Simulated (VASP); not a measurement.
# B₇As₈: saddle point by the improved dimer method

B₇As₈, defect, 15 atoms in the cell. PBE, improved dimer method; PAW potentials As, B (PBE set).

Path: a B atom hops into a neighbouring B vacancy; Length of the hop (Å): 3.378; Atoms free in the vibrations (from 0): 2, 3, 4, 6, 8.

## Input

INCAR.step1:
```
SYSTEM = B7As8
ALGO = Normal ; EDIFF = 1E-7
EDIFFG = -0.005 ; ENCUT = 350
IBRION = 2 ; ISIF = 2
ISMEAR = 0 ; ISYM = 0
KPAR = 8 ; LASPH = .True.
LCHARG = .False. ; LREAL = .False.
LWAVE = .False. ; NELM = 100
NSW = 100 ; POTIM = 0.5
PREC = Accurate ; SIGMA = 0.05
```

INCAR.step2, as INCAR.step1 but for:
```
- EDIFF = 1E-7
- EDIFFG = -0.005
+ EDIFF = 1E-6
+ EDIFFG = -0.02
```

INCAR.step3, as INCAR.step2 but for:
```
- IBRION = 2
- ISIF = 2
- NSW = 100
- POTIM = 0.5
+ IBRION = 44
+ NSW = 300
```

INCAR.step4, as INCAR.step3 but for:
```
- EDIFF = 1E-6
- EDIFFG = -0.02
- IBRION = 44
- NSW = 300
+ EDIFF = 1E-7
+ IBRION = 5
+ NFREE = 2
+ NSW = 1
+ POTIM = 0.015
```

KPOINTS:
```
k-points
0
Gamma
  3 3 3
```

POSCAR.step1:
```
B7As8
1.0
    0.0000000000      4.7770000000      4.7770000000
    4.7770000000      0.0000000000      4.7770000000
    4.7770000000      4.7770000000      0.0000000000
As B
8 7
Direct
    0.3750000000      0.3750000000      0.3750000000
    0.3750000000      0.3750000000      0.8750000000
    0.3750000000      0.8750000000      0.3750000000
    0.3750000000      0.8750000000      0.8750000000
    0.8750000000      0.3750000000      0.3750000000
    0.8750000000      0.3750000000      0.8750000000
    0.8750000000      0.8750000000      0.3750000000
    0.8750000000      0.8750000000      0.8750000000
    0.0000000000      0.0000000000      0.5000000000
    0.0000000000      0.5000000000      0.0000000000
    0.0000000000      0.5000000000      0.5000000000
    0.5000000000      0.0000000000      0.0000000000
    0.5000000000      0.0000000000      0.5000000000
    0.5000000000      0.5000000000      0.0000000000
    0.5000000000      0.5000000000      0.5000000000
```

POSCAR.step2:
```
B7As8
1.0
    0.0000000000      4.7770000000      4.7770000000
    4.7770000000      0.0000000000      4.7770000000
    4.7770000000      4.7770000000      0.0000000000
As B
8 7
Direct
    0.3750000000      0.3750000000      0.3750000000
    0.3750000000      0.3750000000      0.8750000000
    0.3750000000      0.8750000000      0.3750000000
    0.3750000000      0.8750000000      0.8750000000
    0.8750000000      0.3750000000      0.3750000000
    0.8750000000      0.3750000000      0.8750000000
    0.8750000000      0.8750000000      0.3750000000
    0.8750000000      0.8750000000      0.8750000000
    0.0000000000      0.0000000000      0.0000000000
    0.0000000000      0.5000000000      0.0000000000
    0.0000000000      0.5000000000      0.5000000000
    0.5000000000      0.0000000000      0.0000000000
    0.5000000000      0.0000000000      0.5000000000
    0.5000000000      0.5000000000      0.0000000000
    0.5000000000      0.5000000000      0.5000000000
```

POSCAR.step3:
```
B7As8                                   
1.0
    0.0000000000      4.7770000000      4.7770000000
    4.7770000000      0.0000000000      4.7770000000
    4.7770000000      4.7770000000      0.0000000000
As B
8 7
Direct
    0.3666429247      0.3851815345      0.3897516477
    0.3776138096      0.3771298027      0.8872173313
    0.3833509821      0.8659864412      0.3914154384
    0.3741839100      0.8772787671      0.8943590430
    0.8685569187      0.3800260397      0.3945318439
    0.8728959248      0.3790854773      0.8868493960
    0.8334473445      0.8382116741      0.4324751587
    0.8743589830      0.8785335889      0.8934371695
    1.0306685560      1.0269642107      0.2386087534
    1.0016644640      0.5150269044      1.0074765295
    1.0085606883      0.4878186751      0.5160706087
    0.5133386902      1.0019291875      1.0106674129
    0.4932446078      0.9954407603      0.5186015393
    0.5041611521      0.4967433166      1.0138207299
    0.4973578754      0.5007389466      0.5140482180

    0.0484247879      0.0484247961     -0.0000015114
    0.0491527336      0.0491527328     -0.0000015208
    0.0519631289      0.0456143902     -0.0028088815
    0.0456172118      0.0519603021      0.0028091157
    0.0456143804      0.0519631289     -0.0028088735
    0.0519603314      0.0456171979      0.0028091494
    0.0547707422      0.0547707095      0.0000013099
    0.0428067660      0.0428067926      0.0000012189
   -0.6830426297     -0.6830426158     -0.0000005681
    0.0489224612      0.0489218859      0.0000000000
    0.0486556260      0.0486550777      0.0000000119
    0.0489218712      0.0489224410     -0.0000000163
    0.0486550546      0.0486556182      0.0000000043
    0.0487887676      0.0487887730     -0.0001331268
    0.0487887670      0.0487887699      0.0001336880
```

POSCAR.step4:
```
B7As8
1.0
    0.0000000000      4.7770000000      4.7770000000
    4.7770000000      0.0000000000      4.7770000000
    4.7770000000      4.7770000000      0.0000000000
As B
8 7
Selective dynamics
Direct
    0.3647057802      0.3652227886      0.4010908581  F F F
    0.3827048398      0.3830889019      0.8832213108  F F F
    0.3652865655      0.8774339414      0.3713042359  T T T
    0.3645698323      0.8783553019      0.9200523542  T T T
    0.8779593311      0.3645634016      0.3695631255  T T T
    0.8770374860      0.3660640569      0.9180885843  F F F
    0.8312757790      0.8317202876      0.4335072392  T T T
    0.9032889467      0.9036878609      0.8639510383  F F F
    0.0402195322      0.0404946831      0.2257404346  T T T
    0.0049014301      0.5361807852      0.9952100892  F F F
    0.9924791347      0.4647202549      0.5367037772  F F F
    0.5357868837      0.0052902632      0.9963099168  F F F
    0.4642824198      0.9929169643      0.5383687519  F F F
    0.4975023610      0.4985239659      0.0279964606  F F F
    0.4980465090      0.4978318694      0.5082226436  F F F
```

POSCAR.step5:
```
B7As8
1.0
    0.0000000000      4.7770000000      4.7770000000
    4.7770000000      0.0000000000      4.7770000000
    4.7770000000      4.7770000000      0.0000000000
As B
8 7
Selective dynamics
Direct
    0.3750624160      0.3750624284      0.3750624238  F F F
    0.3750624319      0.3750624241      0.8748127186  F F F
    0.3750624263      0.8748127230      0.3750624231  T T T
    0.3719354289      0.8760215125      0.8760215211  T T T
    0.8748127156      0.3750624298      0.3750624210  T T T
    0.8760215183      0.3719354054      0.8760215308  F F F
    0.8760215184      0.8760215254      0.3719354348  T T T
    0.8760215399      0.8760215318      0.8760215200  F F F
    0.9999545209      0.9999545309      0.5000454778  T T T
    0.9999545266      0.5000454764      0.9999545263  F F F
    0.9999545132      0.5000454803      0.5000454793  F F F
    0.5000454850      0.9999545302      0.9999545255  F F F
    0.5000454759      0.9999545232      0.5000454822  F F F
    0.5000454809      0.5000454770      0.9999545180  F F F
    0.5000000021      0.5000000016      0.4999999977  F F F
```

Commands (each step's output is kept before the next begins):
```
cat potpaw_PBE.64/As/POTCAR potpaw_PBE.64/B/POTCAR > POTCAR
cp INCAR.step1 INCAR
cp POSCAR.step1 POSCAR
mpirun -np 8 vasp_std > vasp.out
cp INCAR.step2 INCAR
cp POSCAR.step2 POSCAR
mpirun -np 8 vasp_std > vasp.out
# the block under the positions in POSCAR is the starting axis: the straight line between the two relaxed ends
cp INCAR.step3 INCAR
cp POSCAR.step3 POSCAR
mpirun -np 8 vasp_std > vasp.out
# POSCAR: the saddle point
cp INCAR.step4 INCAR
cp POSCAR.step4 POSCAR
mpirun -np 8 vasp_std > vasp.out
# POSCAR: the relaxed minimum
cp POSCAR.step5 POSCAR
mpirun -np 8 vasp_std > vasp.out
```

## Result

- Barrier (eV): 3.091
- Barrier with zero-point energies (eV): 3.021
- Imaginary frequency (cm⁻¹): 332
- Imaginary modes at the saddle: 1
- Attempt frequency (THz): 220.0
- Force evaluations of the dimer: 53
- Largest force left (eV/Å): 0.0131
- Ionic steps, all stages: 125
- Electronic steps, all stages: 742

Vibrations (cm⁻¹; a negative value is imaginary):

| Mode | Minimum | Saddle |
|---|---|---|
| 1 | 669 | 664 |
| 2 | 632 | 326 |
| 3 | 589 | 262 |
| 4 | 287 | 260 |
| 5 | 274 | 250 |
| 6 | 268 | 241 |
| 7 | 262 | 232 |
| 8 | 255 | 224 |
| 9 | 237 | 220 |
| 10 | 222 | 193 |
| 11 | 202 | 173 |
| 12 | 176 | 159 |
| 13 | 174 | 136 |
| 14 | 153 | 38 |
| 15 | 118 | -332 |

Harmonic rate, classical:

| Temperature (K) | Jumps per second |
|---|---|
| 300 | 2.6e-38 |
| 600 | 2.4e-12 |
| 900 | 0.0011 |

The cell is AsB (16 atoms) with one B atom missing.

Limits: the cell holds 15 atoms, so the vacancy or interstitial meets its own images and the barrier isn't that of a lone defect; the attempt frequency counts the hopping atom and its nearest neighbours alone.

VASP 6.6.1 took 862 s on 8 cores (Intel Xeon 6975P-C (Granite Rapids)), a shared host.
